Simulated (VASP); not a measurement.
Given:

```yaml
crystal:
  lattice:
    - [0.00000, 2.26517, 2.25743]
    - [2.17943, 0.00000, 2.25743]
    - [2.17943, 2.26517, 0.00000]
  atoms:
    - { symbol: Nb, position: [0.00000, 0.00000, 0.00000] }
    - { symbol: C, position: [0.48620, 0.51380, 0.51380] }
```

These are PBE GGA, VASP's PBE PAW potentials (set 64) (plane waves; VASP) values and carry that method's errors. Numerical set-up: 520 eV cut-off, 13×13×13 Γ-centred mesh, first-order Methfessel-Paxton smearing of 0.10 eV, potentials Nb_sv C.

**Question.** Give the stress tensor in GPa (positive for a compressed cell).

**Answer.** 
```
20.52   0.00   0.00
 0.00  -4.30   0.00
 0.00   0.00  -2.38
```
The pressure is its mean diagonal, 4.61 GPa.

The compound is NbC in the rock salt structure. The cell was not relaxed at this level, atoms are displaced from their ideal sites. The electron count is odd and the run is not spin-polarised, which forces a metal. VASP warned that the highest band is occupied, so more bands are needed.
